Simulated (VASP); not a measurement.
**A VASP 6.6.1 single-point calculation on BeSe**

INCAR

```
LWAVE = .FALSE.
NBANDS = 11
IBRION = -1
EDIFF = 1E-7
ENCUT = 520
LCHARG = .FALSE.
PREC = Accurate
SIGMA = 0.02
GGA = PE
ISMEAR = -1
NSW = 0
NELM = 90
LASPH = .TRUE.
LREAL = .FALSE.
ISIF = 2
```

KPOINTS

```
KPOINTS created by Atomic Simulation Environment
0
Gamma
1 1 1
0 0 0
```

POSCAR

```
Be Se
 1.0000000000000000
    -0.0000000000000000    2.5810353740689878    2.5810353740689878
     2.5810353740689878    0.0000000000000000    2.5810353740689878
     2.5810353740689878    2.5810353740689878    0.0000000000000000
 Be  Se
   1   1
Cartesian
  0.0000000000000000  0.0000000000000000  0.0000000000000000
  1.2905176870344939  1.2905176870344939  1.2905176870344939
```

The recommended PBE PAW datasets give the neutral cell 8 valence electrons.

Command

```
mpirun -np 1 vasp_std
```

OSZICAR

```
N       E                     dE             d eps       ncg     rms          rms(c)
DAV:   1     0.452916432167E+02    0.45292E+02   -0.38852E+03    22   0.588E+02
DAV:   2     0.609130025043E+01   -0.39200E+02   -0.37633E+02    38   0.133E+02
DAV:   3     0.519304165041E+01   -0.89826E+00   -0.89771E+00    28   0.199E+01
DAV:   4     0.519110214347E+01   -0.19395E-02   -0.19393E-02    22   0.111E+00
DAV:   5     0.519109438666E+01   -0.77568E-05   -0.77567E-05    28   0.702E-02    0.677E+00
DAV:   6     0.628679915445E+01    0.10957E+01   -0.26104E+00    22   0.597E+00    0.460E+00
DAV:   7     0.635796107483E+01    0.71162E-01   -0.62350E-01    22   0.370E+00    0.353E+00
DAV:   8     0.630045960585E+01   -0.57501E-01   -0.15081E-01    22   0.186E+00    0.743E-01
DAV:   9     0.629744776853E+01   -0.30118E-02   -0.52777E-03    22   0.448E-01    0.398E-01
DAV:  10     0.629600305023E+01   -0.14447E-02   -0.11954E-03    22   0.267E-01    0.447E-02
DAV:  11     0.629596995885E+01   -0.33091E-04   -0.12688E-04    22   0.498E-02    0.813E-02
DAV:  12     0.629596785537E+01   -0.21035E-05   -0.63924E-06    22   0.164E-02    0.164E-02
DAV:  13     0.629596869813E+01    0.84277E-06   -0.63786E-06    28   0.871E-03    0.835E-03
DAV:  14     0.629596863625E+01   -0.61885E-07   -0.79759E-08    22   0.189E-03
   1 F= 0.62959686E+01 E0= 0.62959686E+01  d E =-.120663E-11
```

It converged. Results: gap between bands v and c on the k mesh 4.16 eV; least direct gap on the k mesh 4.16 eV; pressure 72.5 GPa. Band v is the last that the valence electrons fill when counted band by band, and c is the next.

Find the fault in these files.

One k point for a small cell. On sound settings PBE gives a gap of 2.64 eV on its mesh and a pressure of 0.9 GPa for the intended cell. This run's energy (σ→0) differs from it by 7577 meV an atom.

Run time: the VASP run behind this (2 atoms in its input) took 4.1 s of wall time on one MPI rank of Intel Xeon Platinum 8488C. The host was shared with other jobs.
